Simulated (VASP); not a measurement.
# Si (a cell with a defect) in VASP: further runs

Runs on Si (a cell with a defect). Level: PBE+D3(BJ). Tasks: single point.

Everything below comes from runs of VASP 6.6.1. Logs are shortened: lines on timing, memory, paths and dates and some standing lists are left out, and cuts for length are marked.

**1. The cell of the first run**

The cell holds a defect, 63 atoms: a = 10.860 Å, b = 10.860 Å, c = 10.860 Å, α = 90.00°, β = 90.00°, γ = 90.00°.

**2. Single point, PBE+D3(BJ)**

Input file INCAR:

```
  PREC = Accurate
  ENCUT = 520
  EDIFF = 1E-7
  ISMEAR = 0
  SIGMA = 0.02
  LREAL = Auto
  LASPH = True
  NELM = 60
  ALGO = Normal
  ISIF = 2
  LWAVE = False
  LCHARG = False
  GGA = PE
  IVDW = 12
  NELECT = 254.0
  NBANDS = 163
```

Input file KPOINTS:

```
Automatic mesh
0
Gamma
  1 1 1
```

Input file POSCAR:

```
Si
1.0
   10.8600000000      0.0000000000      0.0000000000
    0.0000000000     10.8600000000      0.0000000000
    0.0000000000      0.0000000000     10.8600000000
Si
63
Direct
    0.3843018908      0.1156981092     -0.1156981092
    0.6156981092      0.1156981092      0.1156981092
    0.7472400202      0.2472400202      0.0000659820
    0.8740465680      0.3740465680      0.1240864570
    0.7472400202      0.0000659820      0.2472400202
    0.8740465680      0.1240864570      0.3740465680
    0.0000000000      0.0000000000      0.0000000000
    0.1252315794      0.1247140597      0.1247140597
    0.2527599798      0.2472400202     -0.0000659820
    0.3752859403      0.3747684206      0.1247140597
    0.5000000000      0.5000000000      0.0000000000
    0.6247140597      0.6252315794      0.1247140597
    0.7472400202      0.7527599798     -0.0000659820
    0.8747684206      0.8752859403      0.1247140597
    0.2527599798     -0.0000659820      0.2472400202
    0.3752859403      0.1247140597      0.3747684206
    0.5000659820      0.2472400202      0.2472400202
    0.6240864570      0.3740465680      0.3740465680
    0.7496789662      0.4994652694      0.2496789662
    0.8751881819      0.6248118181      0.3751881819
    0.5000000000      0.0000000000      0.5000000000
    0.6247140597      0.1247140597      0.6252315794
    0.7496789662      0.2496789662      0.4994652694
    0.8751881819      0.3751881819      0.6248118181
    0.7472400202     -0.0000659820      0.7527599798
    0.8747684206      0.1247140597      0.8752859403
    0.0000000000      0.5000000000      0.0000000000
    0.1259534320      0.6259534320      0.1240864570
    0.2527599798      0.7527599798      0.0000659820
    0.3843018908      0.8843018908      0.1156981092
   -0.0005347306      0.2496789662      0.2496789662
    0.1248118181      0.3751881819      0.3751881819
    0.2503210338      0.5005347306      0.2496789662
    0.3759135430      0.6259534320      0.3740465680
    0.4999340180      0.7527599798      0.2472400202
    0.6247140597      0.8752859403      0.3747684206
    0.0000000000      0.0000000000      0.5000000000
    0.1259534320      0.1240864570      0.6259534320
    0.2503210338      0.2496789662      0.5005347306
    0.3759135430      0.3740465680      0.6259534320
    0.5000000000      0.5000000000      0.5000000000
    0.6240864570      0.6259534320      0.6259534320
    0.7496789662      0.7503210338      0.5005347306
    0.8740465680      0.8759135430      0.6259534320
    0.2527599798      0.0000659820      0.7527599798
    0.4999340180      0.2472400202      0.7527599798
    0.6247140597      0.3747684206      0.8752859403
    0.7496789662      0.5005347306      0.7503210338
    0.8740465680      0.6259534320      0.8759135430
    0.0005347306      0.7503210338      0.2496789662
    0.1259534320      0.8759135430      0.3740465680
    0.0000000000      0.5000000000      0.5000000000
    0.1248118181      0.6248118181      0.6248118181
    0.2503210338      0.7503210338      0.4994652694
    0.3752859403      0.8752859403      0.6252315794
    0.0005347306      0.2496789662      0.7503210338
    0.1259534320      0.3740465680      0.8759135430
    0.2503210338      0.4994652694      0.7503210338
    0.3752859403      0.6252315794      0.8752859403
    0.5000659820      0.7527599798      0.7527599798
    0.6156981092      0.8843018908      0.8843018908
   -0.0005347306      0.7503210338      0.7503210338
    0.1252315794      0.8752859403      0.8752859403
```

Potentials or basis: VASP PAW PBE potentials, release 64 (Si).

Launch:

```
> cat potpaw_PBE.64/Si/POTCAR > POTCAR
> mpirun -np 1 vasp_gam > vasp.out
```

OUTCAR:

```text
PREC = Accurate
   ENCUT = 520
   EDIFF = 1E-7
   ISMEAR = 0
   LREAL = Auto
   LASPH = True
   NELM = 60
   ISIF = 2
   GGA = PE
   IVDW = 12
   NELECT = 254.0
 IVDW          = 12

 ion  position               nearest neighbor table
   1  0.384  0.116  0.884-   9 2.38  45 2.38  46 2.38
   2  0.616  0.116  0.116-   3 2.38   5 2.38  17 2.38
   3  0.747  0.247  0.000-  26 2.35  47 2.35   4 2.37   2 2.38
   4  0.874  0.374  0.124-  19 2.35  31 2.35  27 2.36   3 2.37
   5  0.747  0.000  0.247-  14 2.35  36 2.35   6 2.37   2 2.38
   6  0.874  0.124  0.374-  23 2.35  31 2.35  37 2.36   5 2.37
   7  0.000  0.000  0.000-   8 2.35  14 2.35  26 2.35  63 2.35
   8  0.125  0.125  0.125-   7 2.35   9 2.35  15 2.35  31 2.36
[... 19 lines left out ...]
  28  0.126  0.626  0.124-  33 2.35  50 2.35  27 2.36  29 2.37
  29  0.253  0.753  0.000-  59 2.35  63 2.35  28 2.37  30 2.38
  30  0.384  0.884  0.116-  15 2.38  29 2.38  35 2.38
  31  0.999  0.250  0.250-   4 2.35   6 2.35   8 2.36  32 2.36
  32  0.125  0.375  0.375-  52 2.35  33 2.36  39 2.36  31 2.36
  33  0.250  0.501  0.250-  28 2.35  34 2.35  10 2.36  32 2.36
  34  0.376  0.626  0.374-  33 2.35  54 2.35  41 2.36  35 2.37
  35  0.500  0.753  0.247-  12 2.35  36 2.35  34 2.37  30 2.38
  36  0.625  0.875  0.375-  21 2.35   5 2.35  35 2.35  43 2.36
[... 22 lines left out ...]
  59  0.375  0.625  0.875-  11 2.35  29 2.35  60 2.35  58 2.36
  60  0.500  0.753  0.753-  55 2.35  59 2.35  42 2.37  61 2.38
  61  0.616  0.884  0.884-  13 2.38  25 2.38  60 2.38
  62  0.999  0.750  0.750-  44 2.35  49 2.35  63 2.36  53 2.36
  63  0.125  0.875  0.875-   7 2.35  29 2.35  45 2.35  62 2.36

  LATTYP: Found a simple cubic cell.
 ALAT       =    10.8600000000

  Lattice vectors:

 A1 = (  10.8600000000,   0.0000000000,   0.0000000000)
 A2 = (   0.0000000000,  10.8600000000,   0.0000000000)
 A3 = (   0.0000000000,   0.0000000000,  10.8600000000)

Analysis of symmetry for initial positions (statically):
=====================================================================
 Subroutine PRICEL returns:
 Original cell was already a primitive cell.

 Routine SETGRP: Setting up the symmetry group for a
 simple cubic supercell.

 Subroutine GETGRP returns: Found 24 space group operations
 (whereof  8 operations were pure point group operations)
 out of a pool of 48 trial point group operations.

The static configuration has the point symmetry D_2d.
 The point group associated with its full space group is T_d .

Analysis of symmetry for dynamics (positions and initial velocities):
=====================================================================
 Subroutine PRICEL returns:
 Original cell was already a primitive cell.

 Routine SETGRP: Setting up the symmetry group for a
 simple cubic supercell.

 Subroutine GETGRP returns: Found 24 space group operations
 (whereof  8 operations were pure point group operations)
 out of a pool of 48 trial point group operations.

The dynamic configuration has the point symmetry D_2d.
 The point group associated with its full space group is T_d .

 Subroutine INISYM returns: Found 24 space group operations
 (whereof  8 operations are pure point group operations),
 and found     1 'primitive' translations

----------------------------------------------------------------------------------------

                                     Primitive cell

  volume of cell :    1280.8241

  direct lattice vectors                    reciprocal lattice vectors
    10.860000000  0.000000000  0.000000000     0.092081031  0.000000000  0.000000000
     0.000000000 10.860000000  0.000000000     0.000000000  0.092081031  0.000000000
     0.000000000  0.000000000 10.860000000     0.000000000  0.000000000  0.092081031

  length of vectors
    10.860000000 10.860000000 10.860000000     0.092081031  0.092081031  0.092081031

  position of ions in fractional coordinates (direct lattice)
     0.384301891  0.115698109  0.884301891
     0.615698109  0.115698109  0.115698109
     0.747240020  0.247240020  0.000065982
[... 52 lines left out ...]
   NELECT =     254.0000    total number of electrons
   NUPDOWN=      -1.0000    fix difference up-down
   EMIN   =  10.00;   EMAX   =-10.00  energy-range for DOS
   EFERMI =   0.00;   METHOD = LEGACY
   ISMEAR =     0;   SIGMA  =   0.02  broadening in eV -4-tet -1-fermi 0-gaus
   EFERMI_NEDOS =   21; number of points for ismear=-14 and -15
   IALGO  =     38    algorithm
   IMIX   =      4    mixing-type and parameters
     AMIX     =   0.40;   BMIX     =  1.00
     AMIX_MAG =   1.60;   BMIX_MAG =  1.00
  volume/ion in A,a.u.               =      20.33       137.20
  Fermi-wavevector in a.u.,A,eV,Ry     =   0.954677  1.804077 12.400449  0.911407
  Thomas-Fermi vector in A             =   2.083445
   LORBIT       =      0    0 simple, 1 ext, 2 COOP (PROOUT), +10 PAW based schemes
   GGA     = PE    functional components
   LHFCALC =     F    Hartree Fock is set to
   AEXX    =    0.0000 exact exchange contribution
   IVDW    =    12    specifies the selected vdW correction
   LEPSILON=     F    determine dielectric tensor
   LRPA    =     F    only Hartree local field effects (RPA)
 non-spin polarized calculation
 Gauss-broadening in eV      SIGMA  =   0.02
  energy-cutoff  :      520.00
  volume of cell :     1280.82
 maximum number of plane-waves:     17229
 NGX is ok and might be reduce to    84
   NGX = 41   NGY = 41   NGZ = 41

 number of electron     253.9999985 magnetization

 Free energy of the ion-electron system (eV)
  ---------------------------------------------------
  ext. energy  EPLUGINS =         0.00000000
  ---------------------------------------------------
  free energy    TOTEN  =      -319.27280760 eV

  energy without entropy =     -319.24195514  energy(sigma->0) =     -319.25738137

 E-fermi :   6.3126     XC(G=0):  -9.3770

 val. band max:        6.3065495752   @ k =   0.0000   0.0000   0.0000
 cond. band min:       6.3988742720   @ k =   0.0000   0.0000   0.0000
 fundamental gap:      0.0923246968
 Fermi energy:         6.3126409791

 k-point     1 :       0.0000    0.0000    0.0000
  band No.  band energies     occupation
      1      -6.2259      2.00000
      2      -5.1837      2.00000
      3      -5.1837      2.00000
      4      -5.1521      2.00000
      5      -5.1521      2.00000
      6      -5.1521      2.00000
[... 131 lines left out ...]
    138       6.9125      0.00000
    139       6.9125      0.00000
 [bands above 139 left out]

------------------------ aborting loop because EDIFF is reached ----------------------------------------

 Edisp (eV)  -19.96927

 E6    (eV) :   -11.6908

 E8    (eV) :    -8.2785

  FORCE on cell =-STRESS in cart. coord.  units (eV):
  Direction    XX          YY          ZZ          XY          YZ          ZX
  --------------------------------------------------------------------------------------
  -------------------------------------------------------------------------------------
  Total      12.99506    12.99506    12.99506    -0.00000    -0.00000    -0.00000
  in kB      16.25547    16.25547    16.25547    -0.00000    -0.00000    -0.00000
  external pressure =       16.26 kB  Pullay stress =        0.00 kB

 VOLUME and BASIS-vectors are now :
 -----------------------------------------------------------------------------
  energy-cutoff  :      520.00
  volume of cell :     1280.82
      direct lattice vectors                 reciprocal lattice vectors
    10.860000000  0.000000000  0.000000000     0.092081031  0.000000000  0.000000000
     0.000000000 10.860000000  0.000000000     0.000000000  0.092081031  0.000000000
     0.000000000  0.000000000 10.860000000     0.000000000  0.000000000  0.092081031

 POSITION                                       TOTAL-FORCE (eV/Angst)
 -----------------------------------------------------------------------------------
      4.17352      1.25648      9.60352        -0.014501      0.014501     -0.014501
      6.68648      1.25648      1.25648         0.014501      0.014501      0.014501
      8.11503      2.68503      0.00072        -0.024688     -0.024688     -0.023212
      9.49215      4.06215      1.34758         0.007513      0.007513     -0.001970
      8.11503      0.00072      2.68503        -0.024688     -0.023212     -0.024688
      9.49215      1.34758      4.06215         0.007513     -0.001970      0.007513
[... 55 lines left out ...]
     10.85419      8.14849      8.14849         0.007623      0.004804      0.004804
      1.36001      9.50561      9.50561         0.005789      0.013198      0.013198
 -----------------------------------------------------------------------------------
    total drift:                               -0.000000     -0.000000     -0.000000

  FREE ENERGIE OF THE ION-ELECTRON SYSTEM (eV)
  ---------------------------------------------------
  free  energy   TOTEN  =      -339.2420778227 eV

  energy  without entropy=     -339.2112253585  energy(sigma->0) =     -339.22665159
```

It took 7.1 min on 1 thread of AMD EPYC 7R43 (Zen 3), shared host; peak memory 0.96 GiB.

What came out:

| Quantity | Value |
| --- | --- |
| Free energy | -339.2421 eV |
| Largest force | 0.042 eV/Å |
| Dispersion energy per atom | -0.317 eV |

Forces in eV/Å, atoms in the order of the input:
```
Si  -0.015  0.015 -0.015
Si   0.015  0.015  0.015
Si  -0.025 -0.025 -0.023
Si   0.008  0.008 -0.002
Si  -0.025 -0.023 -0.025
Si   0.008 -0.002  0.008
Si   0.000  0.000  0.000
Si   0.006 -0.013 -0.013
Si   0.025 -0.025  0.023
Si   0.013 -0.006 -0.013
Si   0.000  0.000  0.000
Si  -0.013  0.006 -0.013
Si  -0.025  0.025  0.023
Si  -0.006  0.013 -0.013
Si   0.025  0.023 -0.025
Si   0.013 -0.013 -0.006
Si  -0.023 -0.025 -0.025
Si  -0.002  0.008  0.008
Si  -0.005  0.008 -0.005
Si   0.003 -0.003  0.003
Si   0.000  0.000  0.000
Si  -0.013 -0.013  0.006
Si  -0.005 -0.005  0.008
Si   0.003  0.003 -0.003
Si  -0.025  0.023  0.025
Si  -0.006 -0.013  0.013
Si   0.000  0.000  0.000
Si  -0.008 -0.008 -0.002
Si   0.025  0.025 -0.023
Si  -0.015 -0.015  0.015
Si   0.008 -0.005 -0.005
Si  -0.003  0.003  0.003
Si   0.005 -0.008 -0.005
Si   0.002 -0.008  0.008
Si   0.023  0.025 -0.025
Si  -0.013  0.013 -0.006
Si   0.000  0.000  0.000
Si  -0.008 -0.002 -0.008
Si   0.005 -0.005 -0.008
Si   0.002  0.008 -0.008
Si   0.000  0.000  0.000
Si  -0.002 -0.008 -0.008
Si  -0.005  0.005 -0.008
Si   0.008  0.002 -0.008
Si   0.025 -0.023  0.025
Si   0.023 -0.025  0.025
Si  -0.013 -0.006  0.013
Si  -0.005 -0.008  0.005
Si   0.008 -0.008  0.002
Si  -0.008  0.005 -0.005
Si  -0.008  0.002  0.008
Si   0.000  0.000  0.000
Si  -0.003 -0.003 -0.003
Si   0.005  0.005  0.008
Si   0.013  0.013  0.006
Si  -0.008 -0.005  0.005
Si  -0.008  0.008  0.002
Si   0.005  0.008  0.005
Si   0.013  0.006  0.013
Si  -0.023  0.025  0.025
Si   0.015 -0.015 -0.015
Si   0.008  0.005  0.005
Si   0.006  0.013  0.013
```

Caveat: the k points lie up to 0.58 Å⁻¹ apart; the cell carries a net charge on a neutralising background, which shifts energy and pressure; the cell is charged against a uniform background, so pressure and absolute levels hang on convention.

**3. Single point, PBE+D3(BJ)**

Input file INCAR:

```
PREC     = Accurate       # precision mode
ENCUT    = 400            # plane-wave cutoff, eV
EDIFF    = 1E-6           # SCF threshold, eV
ISMEAR   = 0              # smearing method
SIGMA    = 0.02           # smearing width, eV
LREAL    = Auto         
LASPH    = True           # aspherical terms in the spheres
NELM     = 120            # most SCF steps
ALGO     = Normal         # electronic algorithm
ISIF     = 2              # what is computed and relaxed
LWAVE    = False          # write WAVECAR
LCHARG   = False          # write CHGCAR
GGA      = PE             # functional
IVDW     = 12             # dispersion correction
NELECT   = 254.0        
NBANDS   = 163            # bands
GGA_COMPAT= False
```

Input file KPOINTS:

```
regular mesh
0
Gamma
  1 1 1
```

Input file POSCAR:

```
Si
1.0
   10.8600000000      0.0000000000      0.0000000000
    0.0000000000     10.8600000000      0.0000000000
    0.0000000000      0.0000000000     10.8600000000
Si
63
Direct
    0.3843019337      0.1156980663     -0.1156980663
    0.6156980663      0.1156980663      0.1156980663
    0.7472400552      0.2472400552      0.0000660221
    0.8740465930      0.3740465930      0.1240864641
    0.7472400552      0.0000660221      0.2472400552
    0.8740465930      0.1240864641      0.3740465930
    0.0000000000      0.0000000000      0.0000000000
    0.1252315838      0.1247140884      0.1247140884
    0.2527599448      0.2472400552     -0.0000660221
    0.3752859116      0.3747684162      0.1247140884
    0.5000000000      0.5000000000      0.0000000000
    0.6247140884      0.6252315838      0.1247140884
    0.7472400552      0.7527599448     -0.0000660221
    0.8747684162      0.8752859116      0.1247140884
    0.2527599448     -0.0000660221      0.2472400552
    0.3752859116      0.1247140884      0.3747684162
    0.5000660221      0.2472400552      0.2472400552
    0.6240864641      0.3740465930      0.3740465930
    0.7496790055      0.4994652855      0.2496790055
    0.8751882136      0.6248117864      0.3751882136
    0.5000000000      0.0000000000      0.5000000000
    0.6247140884      0.1247140884      0.6252315838
    0.7496790055      0.2496790055      0.4994652855
    0.8751882136      0.3751882136      0.6248117864
    0.7472400552     -0.0000660221      0.7527599448
    0.8747684162      0.1247140884      0.8752859116
    0.0000000000      0.5000000000      0.0000000000
    0.1259534070      0.6259534070      0.1240864641
    0.2527599448      0.7527599448      0.0000660221
    0.3843019337      0.8843019337      0.1156980663
   -0.0005347145      0.2496790055      0.2496790055
    0.1248117864      0.3751882136      0.3751882136
    0.2503209945      0.5005347145      0.2496790055
    0.3759135359      0.6259534070      0.3740465930
    0.4999339779      0.7527599448      0.2472400552
    0.6247140884      0.8752859116      0.3747684162
    0.0000000000      0.0000000000      0.5000000000
    0.1259534070      0.1240864641      0.6259534070
    0.2503209945      0.2496790055      0.5005347145
    0.3759135359      0.3740465930      0.6259534070
    0.5000000000      0.5000000000      0.5000000000
    0.6240864641      0.6259534070      0.6259534070
    0.7496790055      0.7503209945      0.5005347145
    0.8740465930      0.8759135359      0.6259534070
    0.2527599448      0.0000660221      0.7527599448
    0.4999339779      0.2472400552      0.7527599448
    0.6247140884      0.3747684162      0.8752859116
    0.7496790055      0.5005347145      0.7503209945
    0.8740465930      0.6259534070      0.8759135359
    0.0005347145      0.7503209945      0.2496790055
    0.1259534070      0.8759135359      0.3740465930
    0.0000000000      0.5000000000      0.5000000000
    0.1248117864      0.6248117864      0.6248117864
    0.2503209945      0.7503209945      0.4994652855
    0.3752859116      0.8752859116      0.6252315838
    0.0005347145      0.2496790055      0.7503209945
    0.1259534070      0.3740465930      0.8759135359
    0.2503209945      0.4994652855      0.7503209945
    0.3752859116      0.6252315838      0.8752859116
    0.5000660221      0.7527599448      0.7527599448
    0.6156980663      0.8843019337      0.8843019337
   -0.0005347145      0.7503209945      0.7503209945
    0.1252315838      0.8752859116      0.8752859116
```

Potentials or basis: VASP PAW PBE potentials, release 64 (Si).

Launch:

```
> cat potpaw_PBE.64/Si/POTCAR > POTCAR
> mpirun -np 1 vasp_gam > vasp.out
```

Run time: 5 min. Hardware: 1 thread of AMD EPYC 7R13, shared host; peak memory 0.63 GiB.

The run converged. Its results:

```
Free energy                : -339.2391 eV
Largest force              : 0.040 eV/Å
Dispersion energy per atom : -0.317 eV
```

Forces on the atoms (eV/Å):
```
Si  -0.016  0.016 -0.016
Si   0.016  0.016  0.016
Si  -0.022 -0.022 -0.025
Si   0.009  0.009  0.000
Si  -0.022 -0.025 -0.022
Si   0.009  0.000  0.009
Si   0.000  0.000  0.000
Si   0.008 -0.016 -0.016
Si   0.022 -0.022  0.025
Si   0.016 -0.008 -0.016
Si   0.000  0.000  0.000
Si  -0.016  0.008 -0.016
Si  -0.022  0.022  0.025
Si  -0.008  0.016 -0.016
Si   0.022  0.025 -0.022
Si   0.016 -0.016 -0.008
Si  -0.025 -0.022 -0.022
Si   0.000  0.009  0.009
Si  -0.004  0.009 -0.004
Si   0.004 -0.004  0.004
Si   0.000  0.000  0.000
Si  -0.016 -0.016  0.008
Si  -0.004 -0.004  0.009
Si   0.004  0.004 -0.004
Si  -0.022  0.025  0.022
Si  -0.008 -0.016  0.016
Si   0.000  0.000  0.000
Si  -0.009 -0.009  0.000
Si   0.022  0.022 -0.025
Si  -0.016 -0.016  0.016
Si   0.009 -0.004 -0.004
Si  -0.004  0.004  0.004
Si   0.004 -0.009 -0.004
Si   0.000 -0.009  0.009
Si   0.025  0.022 -0.022
Si  -0.016  0.016 -0.008
Si   0.000  0.000  0.000
Si  -0.009  0.000 -0.009
Si   0.004 -0.004 -0.009
Si   0.000  0.009 -0.009
Si   0.000  0.000  0.000
Si   0.000 -0.009 -0.009
Si  -0.004  0.004 -0.009
Si   0.009  0.000 -0.009
Si   0.022 -0.025  0.022
Si   0.025 -0.022  0.022
Si  -0.016 -0.008  0.016
Si  -0.004 -0.009  0.004
Si   0.009 -0.009  0.000
Si  -0.009  0.004 -0.004
Si  -0.009  0.000  0.009
Si   0.000  0.000  0.000
Si  -0.004 -0.004 -0.004
Si   0.004  0.004  0.009
Si   0.016  0.016  0.008
Si  -0.009 -0.004  0.004
Si  -0.009  0.009  0.000
Si   0.004  0.009  0.004
Si   0.016  0.008  0.016
Si  -0.025  0.022  0.022
Si   0.016 -0.016 -0.016
Si   0.009  0.004  0.004
Si   0.008  0.016  0.016
```

Levels at points of the mesh, in eV from the Fermi level:
```
           k point  band 126  band 127  band 128  band 129  band 130  band 131
(0.00, 0.00, 0.00)     -0.01     -0.01     -0.01      0.09      0.09      0.17
```

Caveat: the k points lie up to 0.58 Å⁻¹ apart; the cell carries a net charge on a neutralising background, which shifts energy and pressure; the cell is charged against a uniform background, so pressure and absolute levels hang on convention.
